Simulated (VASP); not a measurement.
VASP input:

INCAR:
```
SYSTEM = Ni3Si
PREC = Accurate
ENCUT = 400
EDIFF = 1E-6
NELM = 100
ALGO = Normal
LREAL = .FALSE.
LASPH = .TRUE.
ISMEAR = 1
SIGMA = 0.1
GGA = PE
LMAXMIX = 4
LWAVE = .FALSE.
LCHARG = .FALSE.
ISIF = 2
```

KPOINTS:
```
Automatic mesh
0
Gamma
7 7 7
0 0 0
```

### POSCAR
```
Ni3Si
1
    3.5100234951     0.0000000000     0.0000000000
    0.0000000000     3.5100388670     0.0000000000
    0.0000000000     0.0000000000     3.5099402323
Si Ni
1 3
Direct
  0.0000000000   0.0000000000   0.0000000000
  0.0000000000   0.5000000000   0.5000000000
  0.5000000000   0.0000000000   0.5000000000
  0.5000000000   0.5000000000   0.0000000000
```

POTCAR, in this order: Si Ni (PBE.64 set). Program: vasp_std.

One choice in this input is risky. Which, and does it do harm here?

The risk: the lattice vectors carry noise near SYMPREC. Here it harms the symmetry and the cost, hardly the energy: VASP takes the cubic cell for a tetragonal one, with 16 symmetry operations in place of 48 and 40 irreducible k-points in place of 20. The run (PBE GGA, plane waves, VASP's PBE PAW potentials (set 64)) still converges to -23.6890 eV, as with the exactly cubic cell.
**OSZICAR**
```
       N       E                     dE             d eps       ncg     rms          rms(c)
DAV:   1     0.182897972005E+03    0.18290E+03   -0.13437E+04  1688   0.178E+03
DAV:   2    -0.177290174861E+02   -0.20063E+03   -0.19330E+03  1680   0.346E+02
DAV:   3    -0.271741786739E+02   -0.94452E+01   -0.91114E+01  1858   0.101E+02
DAV:   4    -0.273833378922E+02   -0.20916E+00   -0.20849E+00  1916   0.132E+01
DAV:   5    -0.273912734561E+02   -0.79356E-02   -0.79340E-02  2002   0.247E+00    0.194E+01
DAV:   6    -0.272445062788E+02    0.14677E+00   -0.55697E+01  1896   0.122E+02    0.171E+01
DAV:   7    -0.237493617419E+02    0.34951E+01   -0.16215E+01  1873   0.673E+01    0.406E+00
DAV:   8    -0.237094183251E+02    0.39943E-01   -0.69251E-01  1763   0.647E+00    0.144E+00
DAV:   9    -0.236947205349E+02    0.14698E-01   -0.43702E-02  2375   0.491E+00    0.865E-01
DAV:  10    -0.236912428323E+02    0.34777E-02   -0.12464E-02  2305   0.379E+00    0.512E-01
DAV:  11    -0.236891095719E+02    0.21333E-02   -0.26411E-03  2304   0.597E-01    0.166E-01
DAV:  12    -0.236890019596E+02    0.10761E-03   -0.46584E-04  2519   0.320E-01    0.401E-02
DAV:  13    -0.236889962908E+02    0.56688E-05   -0.51692E-05  1879   0.134E-01    0.170E-02
DAV:  14    -0.236889934619E+02    0.28289E-05   -0.90439E-06  2047   0.287E-02    0.555E-03
DAV:  15    -0.236889928605E+02    0.60137E-06   -0.73720E-07   966   0.187E-02
   1 F= -.23688993E+02 E0= -.23690307E+02  d E =0.394354E-02
```

The compound is Ni3Si in the L1_2 structure. The cell was not relaxed at this level. The run is not spin-polarised, so no magnetic state was tried.
